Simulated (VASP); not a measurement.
Consider the following.

```
YbB2
1.0
    3.18304     0.00000     0.00000
   -1.59152     2.75660     0.00000
    0.00000     0.00000     4.01779
Yb B
1 2
Direct
  0.00000   0.00000   0.00000
  0.33333   0.66667   0.50000
  0.66667   0.33333   0.50000
```

The numbers are results of r2SCAN+rVV10, VASP's PBE PAW potentials (set 64) (plane waves; VASP), not measurements. Numerical set-up: 520 eV cut-off, 12×12×9 Γ-centred mesh, tetrahedra with Blöchl corrections, potentials Yb_2 B.

The Yb_2 potential freezes a full 4f shell in the core and so holds Yb divalent. In real YbB2, Yb is close to trivalent and magnetic, so this is a model state: the 4f levels and their magnetism are missing, and the band filling and Fermi level differ from the real compound's.

### Question
Tabulate the total density of states (states/eV per cell) against energy (eV; zero at the valence-band maximum or, without a gap, the Fermi level).

### Answer

```
E (eV) | DOS (states/eV)
    -9.98 | ###### 0.48
    -9.86 | ####### 0.55
    -9.62 | ####### 0.56
    -9.50 | ####### 0.56
    -9.26 | ####### 0.58
    -9.14 | ####### 0.58
    -8.90 | ######## 0.60
    -8.78 | ######## 0.61
    -8.66 | ######## 0.62
    -8.42 | ######### 0.69
    -8.30 | ########## 0.77
    -8.06 | ######### 0.73
    -7.94 | ######## 0.66
    -7.82 | ######## 0.62
    -7.58 | ##### 0.43
    -7.46 | #### 0.34
    -7.22 | ### 0.25
    -7.10 | ## 0.18
    -6.86 | # 0.10
    -6.74 | # 0.12
    -6.62 | ### 0.21
    -6.38 | ##### 0.41
    -6.26 | ####### 0.56
    -6.02 | ########## 0.77
    -5.90 | ######### 0.69
    -5.78 | ######### 0.71
    -5.54 | ####### 0.54
    -5.42 | ###### 0.49
    -5.18 | ###### 0.47
    -5.06 | ###### 0.46
    -4.82 | ###### 0.47
    -4.70 | ###### 0.47
    -4.58 | ###### 0.48
    -4.34 | ###### 0.50
    -4.22 | ####### 0.54
    -3.98 | ######## 0.65
    -3.86 | ######### 0.75
    -3.74 | ########### 0.86
    -3.50 | ######### 0.75
    -3.38 | ########## 0.76
    -3.14 | ######### 0.72
    -3.02 | ########## 0.81
    -2.78 | ############## 1.14
    -2.66 | ############## 1.12
    -2.54 | ############## 1.11
    -2.30 | ############### 1.16
    -2.18 | ################ 1.29
    -1.94 | ########################## 2.04
    -1.82 | ################## 1.42
    -1.70 | ################ 1.27
    -1.46 | ############################## 2.39
    -1.34 | ########################### 2.16
    -1.10 | ################## 1.46
    -0.98 | ################ 1.25
    -0.74 | ########### 0.89
    -0.62 | ########## 0.82
    -0.50 | ########## 0.77
    -0.26 | ######### 0.68
    -0.14 | ############ 0.97
     0.10 | ############## 1.13
     0.22 | ############# 1.06
     0.34 | ############ 0.93
     0.58 | ########## 0.81
     0.70 | ########## 0.77
     0.94 | ########## 0.76
     1.06 | ########## 0.77
     1.30 | ########## 0.79
     1.42 | ########## 0.81
     1.54 | ########## 0.81
     1.78 | ######## 0.66
     1.90 | ####### 0.57
     2.14 | ###### 0.48
     2.26 | ##### 0.43
     2.38 | ##### 0.40
     2.62 | ## 0.19
     2.74 | ## 0.18
     2.98 | ### 0.21
     3.10 | ### 0.26
     3.34 | ##### 0.39
     3.46 | ###### 0.47
```
Within 2 eV below the Fermi level the largest weight inside VASP's projection spheres is B p, then Yb d.

The structure comes from a measured YbB2 entry (P6/mmm) of the Crystallography Open Database, whose conditions weren't checked. It was relaxed first with Yb held divalent, which took c from the entry's 3.73 Å to 4.02 Å.
